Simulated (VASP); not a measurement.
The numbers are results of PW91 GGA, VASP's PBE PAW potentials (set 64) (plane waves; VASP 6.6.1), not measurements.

A VASP calculation is set up with these files.

### INCAR
```
LMAXMIX = 4
ENCUT = 300   # plane-wave cut-off (eV)
PREC = Accurate
GGA = 91
EDIFF = 1E-6   # SCF stop (eV)
LASPH = .TRUE.   # aspherical one-centre terms
SYSTEM = Ba
SIGMA = 0.05
LCHARG = .FALSE.
ISIF = 2
LREAL = .FALSE.   # projection in real space or not
LWAVE = .FALSE.
NELM = 100   # most electronic steps
ISMEAR = 0
ALGO = Normal
```

### POSCAR
```
Ba
43.060
  0.1165815142   0.0000000000   0.0000000000
  0.0000000000   0.1165815142   0.0000000000
  0.0000000000   0.0000000000   0.5000000000
Ba
4
Cartesian
  0.0000419693  -0.0020991667   0.2204950000
  0.0569297845   0.0614952332   0.1632740000
 -0.0015013367   0.0003604700   0.3364380000
  0.0611112137   0.0568249777   0.2797930000
```

### KPOINTS
```
Automatic mesh
0
Gamma
9 9 1
0 0 0
```

POTCAR, in this order: Ba_sv (PBE.64 set). Program: vasp_std.

Output

OUTCAR:
```
 ion  position               nearest neighbor table
   1  0.000  0.982  0.441-   2 4.16   2 4.23   4 4.29   4 4.32   2 4.42   4 4.43   4 4.46   2 4.49
  LATTYP: Found a simple tetragonal cell.
 ALAT       =     5.0200000000
 C/A-ratio  =     4.2888446215
 Subroutine PRICEL returns:
 Original cell was already a primitive cell.
 Subroutine GETGRP returns: Found  1 space group operations
The static configuration has the point symmetry C_1 .
The dynamic configuration has the point symmetry C_1 .
 Subroutine INISYM returns: Found  1 space group operations
 Subroutine IBZKPT returns following result:
 Found     41 irreducible k-points:

 Following reciprocal coordinates:
            Coordinates               Weight
  0.000000  0.000000  0.000000      1.000000
  0.111111  0.000000  0.000000      2.000000
  0.000000  0.111111  0.000000      2.000000
  0.222222  0.000000  0.000000      2.000000
  0.000000  0.222222  0.000000      2.000000
  0.333333  0.000000  0.000000      2.000000
  0.000000  0.333333  0.000000      2.000000
  0.444444  0.000000  0.000000      2.000000
  0.000000  0.444444  0.000000      2.000000
...
```

OSZICAR:
```
       N       E                     dE             d eps       ncg     rms          rms(c)
DAV:   1     0.319026414970E+03    0.31903E+03   -0.11873E+04  2320   0.803E+02
DAV:   2     0.324305606594E+02   -0.28660E+03   -0.28520E+03  2872   0.222E+02
DAV:   3    -0.675195514935E+01   -0.39183E+02   -0.38926E+02  3184   0.811E+01
DAV:   4    -0.790244989562E+01   -0.11505E+01   -0.11478E+01  2648   0.147E+01
DAV:   5    -0.794756117884E+01   -0.45111E-01   -0.44937E-01  3144   0.258E+00    0.397E+00
DAV:   6    -0.683336621535E+01    0.11142E+01   -0.69618E+00  2616   0.655E+00    0.215E+00
DAV:   7    -0.672036243161E+01    0.11300E+00   -0.62988E-01  2608   0.222E+00    0.105E+00
DAV:   8    -0.671289669495E+01    0.74657E-02   -0.91594E-01  2624   0.173E+00    0.742E-01
DAV:   9    -0.665945073279E+01    0.53446E-01   -0.53423E-01  2832   0.106E+00    0.215E-01
DAV:  10    -0.666207185242E+01   -0.26211E-02   -0.37720E-02  2784   0.453E-01    0.149E-01
DAV:  11    -0.666518368761E+01   -0.31118E-02   -0.12472E-02  2568   0.303E-01    0.730E-02
DAV:  12    -0.666645355700E+01   -0.12699E-02   -0.37389E-03  2584   0.141E-01    0.474E-02
DAV:  13    -0.666718743381E+01   -0.73388E-03   -0.12608E-03  2472   0.111E-01    0.265E-02
DAV:  14    -0.666674376940E+01    0.44366E-03   -0.37793E-04  2592   0.381E-02    0.193E-02
DAV:  15    -0.666618854153E+01    0.55523E-03   -0.86763E-04  2480   0.711E-02    0.981E-03
DAV:  16    -0.666623833308E+01   -0.49792E-04   -0.19750E-04  2368   0.432E-02    0.683E-03
DAV:  17    -0.666619085964E+01    0.47473E-04   -0.33070E-04  2376   0.505E-02    0.315E-03
DAV:  18    -0.666615608452E+01    0.34775E-04   -0.54443E-05  1664   0.286E-02    0.188E-03
DAV:  19    -0.666611887723E+01    0.37207E-04   -0.68728E-05  1608   0.208E-02    0.684E-04
DAV:  20    -0.666612059317E+01   -0.17159E-05   -0.22073E-05  1784   0.101E-02    0.419E-04
DAV:  21    -0.666612327452E+01   -0.26813E-05   -0.63470E-06  1840   0.470E-03    0.259E-04
DAV:  22    -0.666612365461E+01   -0.38010E-06   -0.75743E-07  1880   0.170E-03
   1 F= -.66661237E+01 E0= -.66637033E+01  d E =-.484080E-02
```

### OUTCAR
```
------------------------ aborting loop because EDIFF is reached ----------------------------------------
  FORCE on cell =-STRESS in cart. coord.  units (eV):
  Direction    XX          YY          ZZ          XY          YZ          ZX
  --------------------------------------------------------------------------------------
  Total       -1.0541929     -1.0628309      0.2064022     -0.0285817      0.2174463      0.0404530
  in kB       -3.1130006     -3.1385084      0.6094997     -0.0844009      0.6421126      0.1194565
  external PRESSURE =      -1.8806698 kB  Pullay stress =       0.0000000 kB
  volume of cell :      542.56
      direct lattice vectors                 reciprocal lattice vectors
     5.020000000  0.000000000  0.000000000     0.199203187  0.000000000  0.000000000
     0.000000000  5.020000000  0.000000000     0.000000000  0.199203187  0.000000000
     0.000000000  0.000000000 21.530000000     0.000000000  0.000000000  0.046446818
 POSITION                                       TOTAL-FORCE (eV/Angst)
 -----------------------------------------------------------------------------------
      0.00181      4.92961      9.49451         0.036851      0.184699      0.279087
      2.45140      2.64798      7.03058         0.041267     -0.164785     -0.122658
      4.95535      0.01552     14.48702         0.140227     -0.057030      0.133987
      2.63145      2.44688     12.04789        -0.218345      0.037115     -0.290416
 -----------------------------------------------------------------------------------
    total drift:                               -0.000750     -0.000471      0.000802
  FREE ENERGIE OF THE ION-ELECTRON SYSTEM (eV)
  ---------------------------------------------------
  free  energy   TOTEN  =        -6.6661236546 eV

  energy  without entropy=       -6.6612828594  energy(sigma->0) =       -6.66370326
```
(Selected blocks of OUTCAR.)

**OUTCAR**
```
 val. band max:       -0.3948898179   @ k =  -0.2222   0.2222   0.0000

 cond. band min:      -0.3443150472   @ k =   0.0000   0.0000   0.0000


 Fermi energy:        -0.3702209220

 k-point     1 :       0.0000    0.0000    0.0000
  band No.  band energies     occupation
      1     -29.8503      2.00000
      2     -29.8349      2.00000
      3     -29.1319      2.00000
      4     -29.0962      2.00000
      5     -15.1205      2.00000
      6     -15.1038      2.00000
      7     -15.0117      2.00000
      8     -15.0096      2.00000
      9     -14.9984      2.00000
     10     -14.9962      2.00000
     11     -14.4664      2.00000
     12     -14.3772      2.00000
     13     -14.3723      2.00000
     14     -14.3016      2.00000
     15     -14.2313      2.00000
     16     -14.2298      2.00000
     17      -2.8427      2.00000
     18      -2.1313      2.00000
     19      -1.1414      2.00000
     20      -0.8098      2.00000
     21      -0.7935      2.00000
     22      -0.3443      0.46372
     23       0.3046      0.00000
     24       0.3259      0.00000

 k-point     2 :       0.1111    0.0000    0.0000
  band No.  band energies     occupation
      1     -29.8500      2.00000
      2     -29.8346      2.00000
      3     -29.1307      2.00000
      4     -29.0970      2.00000
      5     -15.1208      2.00000
      6     -15.1041      2.00000
      7     -15.0222      2.00000
      8     -15.0079      2.00000
      9     -15.0069      2.00000
     10     -14.9959      2.00000
     11     -14.4648      2.00000
     12     -14.3906      2.00000
     13     -14.3735      2.00000
     14     -14.2894      2.00000
     15     -14.2382      2.00000
     16     -14.2346      2.00000
     17      -2.7335      2.00000
     18      -2.0440      2.00000
     19      -1.0924      2.00000
     20      -0.7652      2.00000
     21      -0.7093      2.00000
     22      -0.3079      0.07809
     23       0.3120      0.00000
     24       0.3475      0.00000
...
```

The sheet is a metal, with partly filled bands at the Fermi energy: the "val. band max" and "cond. band min" lines give levels on this k-mesh, not the edges of a gap. The cell holds a wide vacuum, so values per volume refer to the whole cell. Unless said otherwise, spin-orbit coupling is left out, though it shifts the bands of the heavy elements here.

The cell is a hypothetical thin sheet with vacuum, cut from bcc Ba, with its atoms displaced from their ideal sites and not relaxed.
